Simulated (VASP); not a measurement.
Output of a VASP run:

### OSZICAR
```
       N       E                     dE             d eps       ncg     rms          rms(c)
DAV:   1     0.198132127753E+03    0.19813E+03   -0.12673E+04   960   0.183E+03
DAV:   2     0.689764304969E+01   -0.19123E+03   -0.18848E+03  1049   0.410E+02
DAV:   3    -0.127278403331E+02   -0.19625E+02   -0.18975E+02  1237   0.120E+02
DAV:   4    -0.133143064720E+02   -0.58647E+00   -0.58582E+00  1170   0.217E+01
DAV:   5    -0.133297099730E+02   -0.15404E-01   -0.15401E-01  1480   0.352E+00    0.101E+01
DAV:   6    -0.128771175305E+02    0.45259E+00   -0.11007E+00  1431   0.123E+01    0.714E+00
DAV:   7    -0.128496490977E+02    0.27468E-01   -0.32280E-01  1229   0.407E+00    0.203E+00
DAV:   8    -0.128484656389E+02    0.11835E-02   -0.31032E-02  1246   0.194E+00    0.718E-01
DAV:   9    -0.128487727121E+02   -0.30707E-03   -0.26160E-03  1160   0.402E-01    0.156E-01
DAV:  10    -0.128487596303E+02    0.13082E-04   -0.35315E-04  1323   0.172E-01    0.798E-02
DAV:  11    -0.128488004277E+02   -0.40797E-04   -0.56996E-05  1114   0.528E-02    0.170E-02
DAV:  12    -0.128488072892E+02   -0.68616E-05   -0.57704E-06  1269   0.185E-02    0.180E-02
DAV:  13    -0.128488082693E+02   -0.98006E-06   -0.21618E-06   934   0.121E-02
   1 F= -.91607235E+01 E0= -.91607235E+01  d E =-.916072E+01
```

### OUTCAR
```
------------------------ aborting loop because EDIFF is reached ----------------------------------------
  FORCE on cell =-STRESS in cart. coord.  units (eV):
  Direction    XX          YY          ZZ          XY          YZ          ZX
  --------------------------------------------------------------------------------------
  Total        3.6861988      3.6862026      3.6944232     -0.0000000     -0.0000000      0.0000000
  in kB       99.9488621     99.9489652    100.1718636     -0.0000000     -0.0000000      0.0000000
  external PRESSURE =       0.0232303 kB  Pullay stress =     100.0000000 kB
  volume of cell :       59.09
      direct lattice vectors                 reciprocal lattice vectors
     1.796546302 -3.111711078  0.000000000     0.278311780 -0.160683298  0.000000000
     1.796546302  3.111711078  0.000000000     0.278311780  0.160683298  0.000000000
     0.000000000  0.000000000  5.284985491     0.000000000  0.000000000  0.189215278
  FREE ENERGIE OF THE ION-ELECTRON SYSTEM (eV)
  ---------------------------------------------------
  free  energy   TOTEN  =       -12.8488082693 eV

  energy  without entropy=      -12.8488082693  energy(sigma->0) =      -12.84880827
  enthalpy is  TOTEN    =        -9.1607235104 eV   P V=        3.6880847589

 reached required accuracy - stopping structural energy minimisation
```
(Selected blocks of OUTCAR.)

POSCAR:
```
SnS2
1
    1.7965463022    -3.1117110783     0.0000000000
    1.7965463022     3.1117110783    -0.0000000000
   -0.0000000000    -0.0000000000     5.2849854909
Sn S
1 2
Direct
  0.0000000000   0.0000000000   0.0000000000
  0.3333330000   0.6666670000   0.2784897398
  0.6666670000   0.3333330000   0.7215102602
```

Problem. Reconstruct the remaining input files.

Solution. Several could match; the one computed here: the input of the run itself, PBE GGA, plane waves, VASP's PBE PAW potentials (set 64).

KPOINTS:
```
K-points
0
G
7 7 4
0 0 0
```

**INCAR**
```
ALGO = Normal
EDIFF = 1E-6
EDIFFG = -0.02
ENCUT = 500
GGA = PE
IBRION = 2
ISIF = 3
ISMEAR = 0
LASPH = .TRUE.
LCHARG = .FALSE.
LMAXMIX = 4
LREAL = .FALSE.
LWAVE = .FALSE.
NELM = 100
NSW = 40
PREC = Accurate
PSTRESS = 100
SIGMA = 0.05
SYSTEM = SnS2
```

POTCAR, in this order: Sn_d S (PBE.64 set). Program: vasp_std.

Without a dispersion term in the relaxation, distances and binding between the weakly bound layers, chains or molecules are unreliable, and so is what depends on them.

The compound is SnS2 in the 1T layered structure. It was relaxed first under an external pressure of 10 GPa.
